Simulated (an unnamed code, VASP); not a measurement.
# MgHF in two plane-wave programs

Wanted: the spread between two codes on one cell, functional and k mesh. The cell is taken from a series of runs on this material, whose earlier steps may have relaxed, scaled, displaced or heated it; both programs get it as it stands.

Program: the unnamed code. Level of theory: plane waves, with VASP 6.6.1 beside it; PBE. Results are calculated unless marked as measured.

## 1. The starting structure

Symmetry: P4/nmm, No. 129, tetragonal system. Conventional cell: a = 3.221 Å, b = 3.221 Å, c = 5.286 Å, α = 90.00°, β = 90.00°, γ = 90.00°. Nearest to Mg lie 4 H at 1.95 Å and 5 F at 2.32 to 2.40 Å. Nearest to F lie 5 Mg at 2.32 to 2.40 Å. Nearest to H lie 4 Mg at 1.95 Å. Farther neighbours and most contacts between anions are not listed.

Coordinates:

```cif
data_structure
_symmetry_space_group_name_H-M 'P4/nmm:1'
_symmetry_Int_Tables_number 129
_cell_length_a 3.2210
_cell_length_b 3.2210
_cell_length_c 5.2860
_cell_angle_alpha 90.000
_cell_angle_beta 90.000
_cell_angle_gamma 90.000
_cell_volume 54.84
loop_
_atom_site_label
_atom_site_type_symbol
_atom_site_symmetry_multiplicity
_atom_site_Wyckoff_symbol
_atom_site_fract_x
_atom_site_fract_y
_atom_site_fract_z
_atom_site_occupancy
Mg1 Mg 2 c 0.50000 0.00000 0.79090 1
F1 F 2 c 0.50000 0.00000 0.35160 1
H1 H 2 a 0.50000 0.50000 0.00000 1
```

## 2. VASP: relaxation of cell and atoms, PBE

The relaxed volume is the usual yardstick between codes: in a stiff, nearly cubic crystal its relative difference is about their pressure difference at one cell divided by the bulk modulus.

Lines of VASP's logs that name or quote its potential files are left out.

Input file INCAR:

```
ALGO = Normal
EDIFF = 1E-6
EDIFFG = -0.015
ENCUT = 600
GGA = PE
IBRION = 2
ISIF = 3
ISMEAR = -1
LASPH = T
LCHARG = F
LREAL = F
LWAVE = F
NELM = 60
NSW = 90
PREC = Accurate
SIGMA = 0.05
```

Input file POSCAR:

```
MgHF
1.0
    3.2210000000      0.0000000000      0.0000000000
    0.0000000000      3.2210000000      0.0000000000
    0.0000000000      0.0000000000      5.2860000000
Mg F H
2 2 2
Direct
    0.5000000000      0.0000000000      0.7909000000
    0.0000000000      0.5000000000      0.2091000000
    0.5000000000      0.0000000000      0.3516000000
    0.0000000000      0.5000000000      0.6484000000
    0.5000000000      0.5000000000      0.0000000000
    0.0000000000      0.0000000000      0.0000000000
```

Input file KPOINTS:

```
k-points
0
Gamma
  8 8 5
```

PAW data sets: Mg, F and H (PBE family, release 64).

Run with:

```
$ mpirun -np 1 vasp_std > vasp.out
```

Numbers of over 12 decimals in the logs are rounded to 6 here.

What it wrote:

```text
[banner, memory and clock lines left out]
POSCAR found type information on POSCAR MgF H
 POSCAR found :  3 types and       6 ions
 LDA part: xc-table for (Slater+PW92), standard interpolation
 POSCAR, INCAR and KPOINTS ok, starting setup
 FFT: planning ... GRIDC
 FFT: planning ... GRID_SOFT
 FFT: planning ... GRID
 WAVECAR not read
 entering main loop
N       E                     dE             d eps       ncg     rms          rms(c)
DAV:   1     0.950092321412E+02    0.95009E+02   -0.10423E+04  1260   0.139E+03
DAV:   2    -0.201448000405E+02   -0.11515E+03   -0.11219E+03  1524   0.262E+02
DAV:   3    -0.251448406562E+02   -0.50000E+01   -0.49873E+01  1572   0.633E+01
DAV:   4    -0.251698349336E+02   -0.24994E-01   -0.24991E-01  1506   0.482E+00
DAV:   5    -0.251699837973E+02   -0.14886E-03   -0.14886E-03  1590   0.356E-01    0.829E+00
DAV:   6    -0.233766759321E+02    0.17933E+01   -0.51833E+00  1368   0.202E+01    0.352E+00
DAV:   7    -0.230951914488E+02    0.28148E+00   -0.22703E-01  1536   0.460E+00    0.179E+00
DAV:   8    -0.230095215562E+02    0.85670E-01   -0.39178E-01  1482   0.481E+00    0.458E-01
DAV:   9    -0.230163427935E+02   -0.68212E-02   -0.49038E-02  1500   0.198E+00    0.449E-01
DAV:  10    -0.230111005259E+02    0.52423E-02   -0.13470E-02  1470   0.120E+00    0.288E-02
DAV:  11    -0.230112605659E+02   -0.16004E-03   -0.20434E-03  1500   0.339E-01    0.460E-02
DAV:  12    -0.230112308692E+02    0.29697E-04   -0.76562E-05  1452   0.878E-02    0.142E-02
DAV:  13    -0.230112280961E+02    0.27731E-05   -0.13123E-05  1500   0.276E-02    0.403E-03
DAV:  14    -0.230112278696E+02    0.22649E-06   -0.17655E-06   992   0.128E-02
   1 F= -.23011228E+02 E0= -.23011228E+02  d E =-.230112E+02
[... from here on, the cycles between the ionic steps are left out ...]
   2 F= -.23138566E+02 E0= -.23138566E+02  d E =-.127338E+00
   3 F= -.23241514E+02 E0= -.23241514E+02  d E =-.230286E+00
   4 F= -.23252016E+02 E0= -.23252016E+02  d E =-.240788E+00
   5 F= -.23253868E+02 E0= -.23253868E+02  d E =-.242640E+00
   6 F= -.23285173E+02 E0= -.23285172E+02  d E =-.313043E-01
   7 F= -.23289779E+02 E0= -.23289779E+02  d E =-.359111E-01
   8 F= -.23305248E+02 E0= -.23305248E+02  d E =-.154683E-01
   9 F= -.23306373E+02 E0= -.23306373E+02  d E =-.165935E-01
  10 F= -.23311109E+02 E0= -.23311109E+02  d E =-.473610E-02
  11 F= -.23311222E+02 E0= -.23311222E+02  d E =-.484924E-02
  12 F= -.23311223E+02 E0= -.23311223E+02  d E =-.485030E-02
       N       E                     dE             d eps       ncg     rms          rms(c)
DAV:   1    -0.233117528469E+02   -0.52942E-03   -0.82952E-02  1260   0.298E+00    0.180E-01
DAV:   2    -0.233113873238E+02    0.36552E-03   -0.25627E-03  1410   0.545E-01    0.565E-02
DAV:   3    -0.233113548315E+02    0.32492E-04   -0.73744E-05  1398   0.888E-02    0.301E-02
DAV:   4    -0.233113394666E+02    0.15365E-04   -0.26846E-05  1518   0.650E-02    0.619E-03
DAV:   5    -0.233113389562E+02    0.51035E-06   -0.41206E-06  1224   0.207E-02
  13 F= -.23311339E+02 E0= -.23311339E+02  d E =-.115706E-03
[... lines that VASP prints between these steps are left out, but for these:]
 ZBRENT: interpolating
 ZBRENT: interpolating
 ZBRENT: extrapolating
 ZBRENT: bracketing found
 ZBRENT: accuracy reached
 reached required accuracy - stopping structural energy minimisation
```

OUTCAR, selected parts (step 2):

```text
 ion  position               nearest neighbor table
   1  0.500  0.000  0.791-   5 1.95   6 1.95   5 1.95   6 1.95   3 2.32   4 2.40   4 2.40   4 2.40
                             4 2.40   2 3.17   2 3.17   2 3.17   2 3.17
   2  0.000  0.500  0.209-   5 1.95   6 1.95   6 1.95   5 1.95   4 2.32   3 2.40   3 2.40   3 2.40
                             3 2.40   1 3.17   1 3.17   1 3.17   1 3.17
   3  0.500  0.000  0.352-   1 2.32   2 2.40   2 2.40   2 2.40   2 2.40
   4  0.000  0.500  0.648-   2 2.32   1 2.40   1 2.40   1 2.40   1 2.40
   5  0.500  0.500  0.000-   1 1.95   2 1.95   1 1.95   2 1.95
   6  0.000  0.000  0.000-   1 1.95   2 1.95   2 1.95   1 1.95

----------------------------------------------------------------------------------------

  volume of cell :      54.8414

  direct lattice vectors                    reciprocal lattice vectors
     3.221000000  0.000000000  0.000000000     0.310462589  0.000000000  0.000000000
     0.000000000  3.221000000  0.000000000     0.000000000  0.310462589  0.000000000
     0.000000000  0.000000000  5.286000000     0.000000000  0.000000000  0.189178963

 Following reciprocal coordinates:
            Coordinates               Weight
  0.000000  0.000000  0.000000      1.000000
  0.125000  0.000000  0.000000      4.000000
  0.250000  0.000000  0.000000      4.000000
  0.375000  0.000000  0.000000      4.000000
  0.500000  0.000000  0.000000      2.000000
  0.125000  0.125000  0.000000      4.000000
  0.250000  0.125000  0.000000      8.000000
  0.375000  0.125000  0.000000      8.000000
[...]
11       7.4518      0.00000
     12       9.2523      0.00000
     13       9.3931      0.00000
     14      10.7335      0.00000

 k-point    12 :       0.5000    0.2500    0.0000
  band No.  band energies     occupation
      1     -20.5734      2.00000
      2     -20.5734      2.00000
      3      -3.7057      2.00000
      4      -3.7057      2.00000
      5      -2.7339      2.00000
      6      -2.7339      2.00000
      7      -1.4609      2.00000
      8      -1.4609      2.00000
      9       0.0441      2.00000
     10       0.0441      2.00000
     11       8.1690      0.00000
     12       8.1690      0.00000
     13       9.9561      0.00000
     14       9.9561      0.00000

 k-point    13 :       0.3750    0.3750    0.0000
  band No.  band energies     occupation
      1     -20.6268      2.00000
      2     -20.4890      2.00000
      3      -3.8311      2.00000
      4      -3.8130      2.00000
      5      -2.7106      2.00000
      6      -2.6918      2.00000
      7      -1.3410      2.00000
      8      -1.3021      2.00000
      9      -0.2748      2.00000
     10       0.6012      2.00000
     11       6.5507      0.00000
     12       7.7560      0.00000
     13       9.7805      0.00000
     14      10.8085      0.00000

 k-point    14 :       0.5000    0.3750    0.0000
  band No.  band energies     occupation
      1     -20.5473      2.00000
      2     -20.5473      2.00000
      3      -3.9208      2.00000
      4      -3.9208      2.00000
      5      -2.5715      2.00000
      6      -2.5715      2.00000
      7      -1.3426      2.00000
      8      -1.3426      2.00000
      9       0.1923      2.00000
     10       0.1923      2.00000
     11       6.6828      0.00000
     12       6.6828      0.00000
     13      10.3840      0.00000
     14      10.3840      0.00000

 [... further k-points ...]

------------------------ aborting loop because EDIFF is reached ----------------------------------------

  FORCE on cell =-STRESS in cart. coord.  units (eV):
  Direction    XX          YY          ZZ          XY          YZ          ZX
  --------------------------------------------------------------------------------------
  augment    36.43605    36.43605    35.90538    -0.00000     0.00000     0.00000
  -------------------------------------------------------------------------------------
  Total        0.0163278      0.0163278      0.0096887      0.0000000      0.0000000      0.0000000
  in kB        0.4785027      0.4785027      0.2839381      0.0000000      0.0000000      0.0000000
  external PRESSURE =       0.4136478 kB  Pullay stress =       0.0000000 kB

 VOLUME and BASIS-vectors are now :
 -----------------------------------------------------------------------------
  energy-cutoff  :      600.00
  volume of cell :       54.67
      direct lattice vectors                 reciprocal lattice vectors
     3.293905142  0.000000000  0.000000000     0.303591013  0.000000000  0.000000000
     0.000000000  3.293905142  0.000000000     0.000000000  0.303591013  0.000000000
     0.000000000 -0.000000000  5.038841457     0.000000000 -0.000000000  0.198458318

 POSITION                                       TOTAL-FORCE (eV/Angst)
 -----------------------------------------------------------------------------------
      1.64695     -0.00000      3.91797        -0.000000      0.000000     -0.006135
      0.00000      1.64695      1.12087        -0.000000     -0.000000      0.006135
      1.64695     -0.00000      1.93795        -0.000000     -0.000000      0.001249
      0.00000      1.64695      3.10089         0.000000      0.000000     -0.001249
      1.64695      1.64695      5.03884        -0.000000     -0.000000      0.000000
      0.00000      0.00000      0.00000        -0.000000      0.000000      0.000000
 -----------------------------------------------------------------------------------
    total drift:                                0.000000     -0.000000      0.000000

  FREE ENERGIE OF THE ION-ELECTRON SYSTEM (eV)
  ---------------------------------------------------
  free  energy   TOTEN  =       -23.3113389562 eV

  energy  without entropy=      -23.3113389523  energy(sigma->0) =      -23.31133895

 reached required accuracy - stopping structural energy minimisation

[... 10 further parts left out ...]
```

CONTCAR:

```
MgHF
   1.00000000000000
     3.2939051417152956    0.0000000000000000    0.0000000000000000
     0.0000000000000000    3.2939051417152956    0.0000000000000000
     0.0000000000000000   -0.0000000000000000    5.0388414573145202
  Mg              F               H
     2     2     2
Direct
     0.5000000000000000    0.0000000000000000    0.7775536927221208
     0.0000000000000000    0.5000000000000000    0.2224463072778790
     0.5000000000000000    0.0000000000000000    0.3846019130690435
     0.0000000000000000    0.5000000000000000    0.6153980869309565
     0.5000000000000000    0.5000000000000000    1.0000000000000000
     0.0000000000000000    0.0000000000000000    0.0000000000000000
```

(Part 1 of 2 ends here.)

[Lines on the potential files, build, host, timing and source positions are cut from VASP's logs without a mark.]

[Logs are printed without paths, hosts, clocks, repeated set-up lines and the standing remarks that a program may print on its own settings, such as how far it seeks lower states.]

[Hosts, paths, dates, database ids (printed as entryN), source tags and the programs' standing remarks are cut or masked in the printed files.]

[VASP runs that did not converge can be left out without a line of their own.]
